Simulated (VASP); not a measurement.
These are PBE GGA, VASP's PBE PAW potentials (set 64) (plane waves; VASP) values and carry that method's errors.

VASP input:

### KPOINTS
```
Automatic
0
G
 4 4 1
0 0 0
```

INCAR:
```
! general
SYSTEM  = Ge(100) with 1 F and Cl
PREC    = Normal
ENCUT   = 450   ! plane-wave cut-off (eV)
LREAL   = Auto   ! projection in real space or not
LASPH   = T
SYMPREC = 1E-4

! electronic loop
EDIFF   = 1E-6
NELM    = 100   ! most electronic steps
NELMIN  = 4
ALGO    = Normal
LMAXMIX = 4   ! l cut-off of mixed one-centre charges

! smearing
ISMEAR  = 0   ! Gaussian
SIGMA   = 0.05

! functional
GGA     = PE   ! PBE

! output
LWAVE   = F
LCHARG  = F
LORBIT  = 11   ! lm-projected
LVHAR   = T

! other
LDIPOL  = T
IDIPOL  = 3
DIPOL   = 0.5 0.5 0.5
```

POSCAR:
```
Ge(100) with 1 F and Cl
1.0
  8.1458700000   0.0000000000   0.0000000000
  0.0000000000   8.1458700000   0.0000000000
  0.0000000000   0.0000000000  28.0804000000
Ge H F Cl
32 8 1 3
Cartesian
  0.0000000000   0.0003123241   8.4501950410
  2.0370545028   8.1437747128   9.8592441424
  2.0388283214   1.9908951794  11.3528112632
  0.0000000000   1.9927786609  12.7909712113
  0.0000000000   0.0022702947  14.3233116108
  2.0376823213   8.1449644839  15.7979146474
  2.0452993639   2.1198792676  17.1449290317
  0.0000000000   2.8006445728  18.3960225303
  0.0000000000   4.0726279219   8.5710626974
  2.0360196287   4.0691258975   9.9761815143
  2.0370447269   6.1485956912  11.3545423271
  0.0000000000   6.1500603382  12.7952163556
  0.0000000000   4.0690784837  14.1520970215
  2.0324120289   4.0723843074  15.5731083284
  2.0329992671   6.0218236327  17.1446869787
  0.0000000000   5.3688881572  18.4343565923
  4.0729350000   8.1456085836   8.4502922189
  6.1088154972   8.1437747128   9.8592441424
  6.1070416786   1.9908951794  11.3528112632
  4.0729350000   1.9971509909  12.7960531291
  4.0729350000   8.1440357382  14.3188424354
  6.1081876787   8.1449644839  15.7979146474
  6.1005706361   2.1198792676  17.1449290317
  4.0729350000   2.7970819913  18.4239275457
  4.0729350000   4.0731838490   8.5724500545
  6.1098503713   4.0691258975   9.9761815143
  6.1088252731   6.1485956912  11.3545423271
  4.0729350000   6.1466466167  12.7961626286
  4.0729350000   4.0724598262  14.1633342107
  6.1134579711   4.0723843074  15.5731083284
  6.1128707329   6.0218236327  17.1446869787
  4.0729350000   5.3615560857  18.4193507017
  0.0000000000   1.2273533907   7.4993628055
  0.0000000000   6.9192143698   7.4987390780
  0.0000000000   5.3015963926   7.6248192288
  0.0000000000   2.8485586095   7.6184404907
  4.0729350000   1.2259577434   7.4979210819
  4.0729350000   6.9193355625   7.4982389857
  4.0729350000   5.3005943635   7.6232753178
  4.0729350000   2.8469322499   7.6216947086
  0.0000000000   2.1462906993  20.0609116085
  0.0000000000   6.1404951383  20.4731106320
  4.0729350000   2.0559450507  20.4730137069
  4.0729350000   6.1088360460  20.4685605739
```

POTCAR, in this order: Ge H F Cl (PBE.64 set). Program: vasp_std. Read from the step before: WAVECAR.

The run wrote:

OSZICAR:
```
       N       E                     dE             d eps       ncg     rms          rms(c)
DAV:   1    -0.181064244462E+03   -0.18106E+03   -0.13997E-07  1244   0.107E-03    0.198E-04
DAV:   2    -0.181064244465E+03   -0.32142E-08   -0.48663E-08  1078   0.627E-04    0.224E-04
DAV:   3    -0.181064244465E+03   -0.27649E-09   -0.18703E-08  1035   0.332E-04    0.236E-04
DAV:   4    -0.181064244466E+03   -0.10041E-08   -0.85616E-09  1010   0.211E-04
   1 F= -.18106424E+03 E0= -.18106424E+03  d E =-.574271E-18
```

File OUTCAR:
```
------------------------ aborting loop because EDIFF is reached ----------------------------------------
  FORCE on cell =-STRESS in cart. coord.  units (eV):
  Direction    XX          YY          ZZ          XY          YZ          ZX
  --------------------------------------------------------------------------------------
  Total        3.4709527      7.5304985     -0.1487438      0.0000000      0.0417827      0.0000000
  in kB        2.9845650      6.4752429     -0.1279002      0.0000000      0.0359276      0.0000000
  external PRESSURE =       3.1106359 kB  Pullay stress =       0.0000000 kB
  volume of cell :     1863.28
      direct lattice vectors                 reciprocal lattice vectors
     8.145870000  0.000000000  0.000000000     0.122761596  0.000000000  0.000000000
     0.000000000  8.145870000  0.000000000     0.000000000  0.122761596  0.000000000
     0.000000000  0.000000000 28.080400000     0.000000000  0.000000000  0.035612028
 POSITION                                       TOTAL-FORCE (eV/Angst)
 -----------------------------------------------------------------------------------
      0.00000      0.00031      8.45020        -0.000000     -0.019734      0.017669
      2.03705      8.14377      9.85924        -0.007720     -0.003994     -0.001859
      2.03883      1.99090     11.35281        -0.005190      0.009241     -0.009176
      0.00000      1.99278     12.79097        -0.000000     -0.008935     -0.004697
      0.00000      0.00227     14.32331        -0.000000     -0.001539      0.014762
      2.03768      8.14496     15.79791         0.001997      0.002200      0.001592
      2.04530      2.11988     17.14493        -0.001827      0.004682      0.000472
      0.00000      2.80064     18.39602        -0.000000     -0.006163      0.002206
      0.00000      4.07263      8.57106        -0.000000     -0.005533      0.005279
      2.03602      4.06913      9.97618        -0.001167      0.000471      0.002986
      2.03704      6.14860     11.35454        -0.000340     -0.004635     -0.002817
      0.00000      6.15006     12.79522        -0.000000     -0.005880     -0.000789
      0.00000      4.06908     14.15210        -0.000000      0.004738     -0.002441
      2.03241      4.07238     15.57311        -0.002221     -0.006512      0.004552
      2.03300      6.02182     17.14469        -0.001153     -0.000801      0.001375
      0.00000      5.36889     18.43436        -0.000000      0.019004     -0.006264
      4.07294      8.14561      8.45029        -0.000000      0.016289     -0.001416
      6.10882      8.14377      9.85924         0.007720     -0.003994     -0.001859
      6.10704      1.99090     11.35281         0.005190      0.009241     -0.009176
      4.07294      1.99715     12.79605        -0.000000      0.006857      0.002178
      4.07294      8.14404     14.31884        -0.000000     -0.009699      0.008802
      6.10819      8.14496     15.79791        -0.001997      0.002200      0.001592
      6.10057      2.11988     17.14493         0.001827      0.004682      0.000472
      4.07294      2.79708     18.42393        -0.000000      0.003713     -0.011623
      4.07294      4.07318      8.57245        -0.000000     -0.003345     -0.009950
      6.10985      4.06913      9.97618         0.001167      0.000471      0.002986
      6.10883      6.14860     11.35454         0.000340     -0.004635     -0.002817
      4.07294      6.14665     12.79616        -0.000000      0.009844     -0.001471
      4.07294      4.07246     14.16333        -0.000000     -0.002363     -0.007446
      6.11346      4.07238     15.57311         0.002221     -0.006512      0.004552
      6.11287      6.02182     17.14469         0.001153     -0.000801      0.001375
      4.07294      5.36156     18.41935        -0.000000     -0.003527      0.005235
      0.00000      1.22735      7.49936        -0.000000      0.003189     -0.003081
      0.00000      6.91921      7.49874        -0.000000      0.004364     -0.002541
      0.00000      5.30160      7.62482        -0.000000      0.001798      0.002851
      0.00000      2.84856      7.61844        -0.000000     -0.000574      0.000846
      4.07294      1.22596      7.49792        -0.000000      0.002425      0.000916
      4.07294      6.91934      7.49824        -0.000000      0.000249     -0.003173
      4.07294      5.30059      7.62328        -0.000000     -0.004799      0.008308
      4.07294      2.84693      7.62169        -0.000000      0.006584      0.005468
      0.00000      2.14629     20.06091        -0.000000     -0.002270      0.001366
      0.00000      6.14050     20.47311        -0.000000     -0.001493     -0.009075
      4.07294      2.05595     20.47301        -0.000000     -0.006221      0.002836
      4.07294      6.10884     20.46856        -0.000000      0.001719     -0.009007
 -----------------------------------------------------------------------------------
    total drift:                                0.000000     -0.046730      0.291917
  FREE ENERGIE OF THE ION-ELECTRON SYSTEM (eV)
  ---------------------------------------------------
  free  energy   TOTEN  =      -181.0642444660 eV

  energy  without entropy=     -181.0642444660  energy(sigma->0) =     -181.06424447

 total charge

# of ion       s       p       d       tot
------------------------------------------
    1        1.103   1.361   0.081   2.545
    2        1.122   1.236   0.053   2.412
    3        1.129   1.213   0.055   2.397
    4        1.133   1.208   0.055   2.395
    5        1.137   1.185   0.052   2.373
    6        1.137   1.172   0.053   2.362
    7        1.140   1.209   0.052   2.400
    8        1.120   1.119   0.126   2.365
    9        1.102   1.369   0.081   2.552
   10        1.123   1.237   0.054   2.413
   11        1.130   1.212   0.055   2.396
   12        1.133   1.206   0.054   2.393
   13        1.132   1.222   0.057   2.411
   14        1.131   1.226   0.055   2.412
   15        1.140   1.204   0.052   2.396
   16        1.125   1.142   0.091   2.359
   17        1.103   1.362   0.081   2.546
   18        1.122   1.236   0.053   2.412
   19        1.129   1.213   0.055   2.397
   20        1.133   1.207   0.054   2.394
   21        1.136   1.185   0.052   2.374
   22        1.137   1.172   0.053   2.362
   23        1.140   1.209   0.052   2.400
   24        1.126   1.143   0.092   2.360
   25        1.102   1.369   0.081   2.552
   26        1.123   1.237   0.054   2.413
   27        1.130   1.212   0.055   2.396
   28        1.133   1.208   0.054   2.395
   29        1.132   1.221   0.057   2.409
   30        1.131   1.226   0.055   2.412
   31        1.140   1.204   0.052   2.396
   32        1.126   1.141   0.091   2.358
   33        0.537   0.014   0.000   0.551
   34        0.537   0.014   0.000   0.551
   35        0.537   0.014   0.000   0.551
   36        0.537   0.014   0.000   0.551
   37        0.537   0.014   0.000   0.551
   38        0.537   0.014   0.000   0.551
   39        0.537   0.014   0.000   0.551
   40        0.537   0.014   0.000   0.551
...
```
(Selected blocks of OUTCAR.)

The cell was held fixed, and its stress is averaged over the vacuum too, so the printed pressure isn't that of bulk Ge.

The cell is a thin slab with vacuum, built from Ge (diamond).
